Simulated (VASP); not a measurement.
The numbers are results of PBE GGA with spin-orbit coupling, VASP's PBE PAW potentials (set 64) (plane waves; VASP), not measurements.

The input files of a VASP run:

File KPOINTS:
```
kpoints
0
Gamma
  2 4 3
0 0 0
```

INCAR:
```
! general
SYSTEM       =SnS
PREC         =Accurate
ENCUT        =300   ! plane-wave cut-off (eV)
LREAL        =.FALSE.
LASPH        =.TRUE.   ! aspherical one-centre terms

! electronic loop
EDIFF        =1E-6   ! SCF stop (eV)
NELM         =100
ALGO         =Normal   ! blocked Davidson
LMAXMIX      =4   ! l cut-off of mixed one-centre charges

! smearing
ISMEAR       =0
SIGMA        =0.01   ! width (eV)

! functional
GGA          =PE   ! PBE
GGA_COMPAT   =.FALSE.

! spin
MAGMOM       =24*0.0
LSORBIT      =.TRUE.
LNONCOLLINEAR=.TRUE.

! ions
ISIF         =2

! output
LWAVE        =.FALSE.
LCHARG       =.FALSE.
LORBIT       =11
```

**POSCAR**
```
SnS
1
   11.3920200000     0.0000000000     0.0000000000
    0.0000000000     3.9568600000     0.0000000000
    0.0000000000     0.0000000000     4.5328100000
Sn S
4 4
Direct
  0.6216300000   0.2500000000   0.3695400000
  0.3783700000   0.7500000000   0.6304600000
  0.8783700000   0.7500000000   0.8695400000
  0.1216300000   0.2500000000   0.1304600000
  0.3475000000   0.2500000000   0.0106000000
  0.6525000000   0.7500000000   0.9894000000
  0.1525000000   0.7500000000   0.5106000000
  0.8475000000   0.2500000000   0.4894000000
```

POTCAR, in this order: Sn_d S (PBE.64 set). Program: vasp_ncl.

The run wrote:

File OUTCAR:
```
 ion  position               nearest neighbor table
   1  0.622  0.250  0.370-   8 2.63   6 2.65   6 2.65   2 3.60   2 3.60
   2  0.378  0.750  0.630-   7 2.63   5 2.65   5 2.65   1 3.60   1 3.60
   3  0.878  0.750  0.870-   6 2.63   8 2.65   8 2.65   4 3.60   4 3.60
   4  0.122  0.250  0.130-   5 2.63   7 2.65   7 2.65   3 3.60   3 3.60
   5  0.347  0.250  0.011-   4 2.63   2 2.65   2 2.65
   6  0.653  0.750  0.989-   3 2.63   1 2.65   1 2.65
   7  0.153  0.750  0.511-   2 2.63   4 2.65   4 2.65
   8  0.847  0.250  0.489-   1 2.63   3 2.65   3 2.65
  LATTYP: Found a simple orthorhombic cell.
 ALAT       =     3.9568600000
 B/A-ratio  =     1.1455573359
 C/A-ratio  =     2.8790556148
 Subroutine PRICEL returns:
 Original cell was already a primitive cell.
 Subroutine GETGRP returns: Found  8 space group operations
The static configuration has the point symmetry S_2 .
 The point group associated with its full space group is D_2h.
The dynamic configuration has the point symmetry S_2 .
The overall configuration has the point symmetry S_2 .
 Subroutine INISYM returns: Found  8 space group operations
 Subroutine IBZKPT returns following result:
 Found     12 irreducible k-points:

 Following reciprocal coordinates:
            Coordinates               Weight
  0.000000  0.000000  0.000000      1.000000
  0.500000  0.000000  0.000000      1.000000
  0.000000  0.250000  0.000000      2.000000
  0.500000  0.250000  0.000000      2.000000
  0.000000  0.500000  0.000000      1.000000
  0.500000  0.500000  0.000000      1.000000
  0.000000  0.000000  0.333333      2.000000
  0.500000  0.000000  0.333333      2.000000
  0.000000  0.250000  0.333333      4.000000
  0.500000  0.250000  0.333333      4.000000
  0.000000  0.500000  0.333333      2.000000
  0.500000  0.500000  0.333333      2.000000
   k-points           NKPTS =     12   k-points in BZ     NKDIM =     12   number of bands    NBANDS=     96
   number of dos      NEDOS =    301   number of ions     NIONS =      8
...
```

**OSZICAR**
```
       N       E                     dE             d eps       ncg     rms          rms(c)
DAV:   1     0.841935401308E+03    0.84194E+03   -0.26229E+04  2344   0.159E+03
DAV:   2     0.121451541173E+03   -0.72048E+03   -0.70151E+03  2360   0.485E+02
DAV:   3    -0.234882581585E+02   -0.14494E+03   -0.13771E+03  2664   0.196E+02
DAV:   4    -0.363517361395E+02   -0.12863E+02   -0.12583E+02  2720   0.585E+01
DAV:   5    -0.369386600252E+02   -0.58692E+00   -0.58246E+00  2800   0.115E+01    0.119E+01
DAV:   6    -0.355901820486E+02    0.13485E+01   -0.30637E+00  2968   0.800E+00    0.790E+00
DAV:   7    -0.356126181136E+02   -0.22436E-01   -0.11814E+00  3136   0.361E+00    0.296E+00
DAV:   8    -0.355996514666E+02    0.12967E-01   -0.11319E-01  2944   0.205E+00    0.103E+00
DAV:   9    -0.356014752072E+02   -0.18237E-02   -0.14607E-02  2600   0.556E-01    0.314E-01
DAV:  10    -0.356013804859E+02    0.94721E-04   -0.34691E-03  2984   0.304E-01    0.146E-01
DAV:  11    -0.356016403258E+02   -0.25984E-03   -0.96223E-04  2576   0.155E-01    0.354E-02
DAV:  12    -0.356016468194E+02   -0.64936E-05   -0.62162E-05  2872   0.429E-02    0.267E-02
DAV:  13    -0.356016487092E+02   -0.18898E-05   -0.15711E-05  2568   0.150E-02    0.147E-02
DAV:  14    -0.356016509533E+02   -0.22441E-05   -0.60072E-06  2360   0.152E-02    0.879E-03
DAV:  15    -0.356016510824E+02   -0.12911E-06   -0.11323E-06  1736   0.567E-03
   1 F= -.35601651E+02 E0= -.35601651E+02  d E =-.289319E-54  mag=     0.0000     0.0000     0.0000
```

### OUTCAR
```
------------------------ aborting loop because EDIFF is reached ----------------------------------------
  FORCE on cell =-STRESS in cart. coord.  units (eV):
  Direction    XX          YY          ZZ          XY          YZ          ZX
  --------------------------------------------------------------------------------------
  Total        1.3567391      1.4155330      0.2531264      0.0000000      0.0000000      0.0000000
  in kB       10.6386858     11.0997103      1.9848562      0.0000000      0.0000000      0.0000000
  external PRESSURE =       7.9077508 kB  Pullay stress =       0.0000000 kB
  volume of cell :      204.32
      direct lattice vectors                 reciprocal lattice vectors
    11.392020000  0.000000000  0.000000000     0.087780745  0.000000000  0.000000000
     0.000000000  3.956860000  0.000000000     0.000000000  0.252725646  0.000000000
     0.000000000  0.000000000  4.532810000     0.000000000  0.000000000  0.220613703
  FREE ENERGIE OF THE ION-ELECTRON SYSTEM (eV)
  ---------------------------------------------------
  free  energy   TOTEN  =       -35.6016510824 eV

  energy  without entropy=      -35.6016510824  energy(sigma->0) =      -35.60165108

 total charge

# of ion       s       p       d       tot
------------------------------------------
    1        1.340   0.756   9.998  12.093
    2        1.340   0.756   9.998  12.093
    3        1.340   0.756   9.998  12.093
    4        1.340   0.756   9.998  12.093
    5        1.353   2.349   0.000   3.702
    6        1.353   2.349   0.000   3.702
    7        1.353   2.349   0.000   3.702
    8        1.353   2.349   0.000   3.702
--------------------------------------------------
tot         10.771  12.420  39.991  63.181

 magnetization (x)

# of ion       s       p       d       tot
------------------------------------------
    1        0.000   0.000   0.000   0.000
    2        0.000   0.000   0.000   0.000
    3        0.000   0.000   0.000   0.000
    4        0.000   0.000   0.000   0.000
    5        0.000   0.000   0.000   0.000
    6        0.000   0.000   0.000   0.000
    7        0.000   0.000   0.000   0.000
    8        0.000   0.000   0.000   0.000
--------------------------------------------------
tot          0.000   0.000   0.000   0.000

 magnetization (y)

# of ion       s       p       d       tot
------------------------------------------
    1        0.000   0.000   0.000   0.000
    2        0.000   0.000   0.000   0.000
    3       -0.000  -0.000  -0.000  -0.000
    4       -0.000  -0.000  -0.000  -0.000
    5        0.000   0.000   0.000   0.000
    6        0.000   0.000   0.000   0.000
    7       -0.000  -0.000   0.000  -0.000
    8       -0.000  -0.000   0.000  -0.000
--------------------------------------------------
tot          0.000   0.000   0.000   0.000

 magnetization (z)

# of ion       s       p       d       tot
------------------------------------------
    1        0.000   0.000   0.000   0.000
    2        0.000   0.000   0.000   0.000
    3        0.000   0.000   0.000   0.000
    4        0.000   0.000   0.000   0.000
    5        0.000   0.000   0.000   0.000
    6        0.000   0.000   0.000   0.000
    7        0.000   0.000   0.000   0.000
    8        0.000   0.000   0.000   0.000
--------------------------------------------------
tot          0.000   0.000   0.000   0.000

 Ion:    1  E_soc:     -0.0835943

 Ion:    2  E_soc:     -0.0835943

 Ion:    3  E_soc:     -0.0835943

 Ion:    4  E_soc:     -0.0835943

 Ion:    5  E_soc:     -0.0023848

 Ion:    6  E_soc:     -0.0023848

 Ion:    7  E_soc:     -0.0023848

 Ion:    8  E_soc:     -0.0023848
```
(Selected blocks of OUTCAR.)

File OUTCAR:
```
 val. band max:        5.4021702318   @ k =   0.0000   0.0000   0.3333

 cond. band min:       6.6980221822   @ k =   0.0000   0.0000   0.0000


 Fermi energy:         5.5107600008

 k-point     1 :       0.0000    0.0000    0.0000
  band No.  band energies     occupation
      1     -16.2120      1.00000
      2     -16.2120      1.00000
      3     -16.2109      1.00000
      4     -16.2109      1.00000
      5     -16.2078      1.00000
      6     -16.2078      1.00000
      7     -16.2059      1.00000
      8     -16.2059      1.00000
      9     -16.1739      1.00000
     10     -16.1739      1.00000
     11     -16.1705      1.00000
     12     -16.1705      1.00000
     13     -16.1650      1.00000
     14     -16.1650      1.00000
     15     -16.1609      1.00000
     16     -16.1609      1.00000
     17     -15.1901      1.00000
     18     -15.1901      1.00000
     19     -15.1863      1.00000
     20     -15.1863      1.00000
     21     -15.1830      1.00000
     22     -15.1830      1.00000
     23     -15.1804      1.00000
     24     -15.1804      1.00000
     25     -15.1588      1.00000
     26     -15.1588      1.00000
     27     -15.1527      1.00000
     28     -15.1527      1.00000
     29     -15.1517      1.00000
     30     -15.1517      1.00000
     31     -15.1414      1.00000
     32     -15.1414      1.00000
     33     -15.1309      1.00000
     34     -15.1309      1.00000
     35     -15.1276      1.00000
     36     -15.1276      1.00000
     37     -15.1186      1.00000
     38     -15.1186      1.00000
     39     -15.1106      1.00000
     40     -15.1106      1.00000
     41      -8.0842      1.00000
     42      -8.0842      1.00000
     43      -7.8370      1.00000
     44      -7.8370      1.00000
     45      -6.8545      1.00000
     46      -6.8545      1.00000
     47      -6.4856      1.00000
     48      -6.4856      1.00000
     49      -1.6310      1.00000
     50      -1.6310      1.00000
     51      -0.7793      1.00000
...
```

At this cut-off the stress carries a Pulay error, which pulls relaxed volumes low.

The structure comes from a computed database's SnS entry; how it stands against other phases isn't given here. The cell was not relaxed at this level. The k-mesh is coarse (spacing up to 0.46 per Å, 2π included), so the numbers may not be converged in it. The run is one of a series of settings (GGA_COMPAT = .FALSE., LNONCOLLINEAR = .TRUE., LSORBIT = .TRUE., MAGMOM = 0.0 0.0 0.0 0.0 0.0 0.0 0.0 0.0 0.0 0.0 0.0 0.0 0.0 0.0 0.0 0.0 0.0 0.0 0.0 0.0 0.0 0.0 0.0 0.0, program vasp_ncl against the base run), some of them coarse on purpose.
